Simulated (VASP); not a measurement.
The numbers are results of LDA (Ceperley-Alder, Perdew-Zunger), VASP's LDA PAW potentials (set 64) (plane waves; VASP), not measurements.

A VASP calculation is set up with these files.

**KPOINTS**
```
Automatic mesh
0
Gamma
5 5 4
0 0 0
```

File POSCAR:
```
SiO2
1.0
  2.4594920380  -4.2599652858   0.0000000000
  2.4594920380   4.2599652858   0.0000000000
  0.0000000000   0.0000000000   5.4058390667
Si O
3 6
Direct
  1.0000000000   0.4700140678   0.3333330000
  0.5299859322   0.5299859322   0.0000000000
  0.4700140678   1.0000000000   0.6666670000
  0.2672475622   0.4134199897   0.2141089668
  0.5865800103   0.8538275726   0.8807759668
  0.7327524378   0.1461724274   0.4525570332
  0.8538275726   0.5865800103   0.1192240332
  0.4134199897   0.2672475622   0.7858910332
  0.1461724274   0.7327524378   0.5474429668
```

INCAR:
```
SYSTEM = SiO2
PREC = Accurate
ENCUT = 520
EDIFF = 1E-6
NELM = 100
ALGO = Normal
LREAL = .FALSE.
LASPH = .TRUE.
ISMEAR = 0
SIGMA = 0.05
LWAVE = .FALSE.
LCHARG = .FALSE.
IBRION = 2
ISIF = 3
NSW = 60
EDIFFG = -0.02
```

POTCAR, in this order: Si O (LDA.64 set). Program: vasp_std.

Task: What will the output report for the number of irreducible k-points (NKPTS), largest plane-wave count, number of space-group operations, FFT grid (NGX, NGY, NGZ)?

Result: 
number of irreducible k-points (NKPTS): 17
largest plane-wave count: 3070
number of space-group operations: 6
FFT grid (NGX, NGY, NGZ): 40 × 40 × 40

The compound is SiO2 in the quartz structure. This run relaxes it. Symmetry was kept, so distortions that lower it aren't found. The start is the result of an earlier pass.
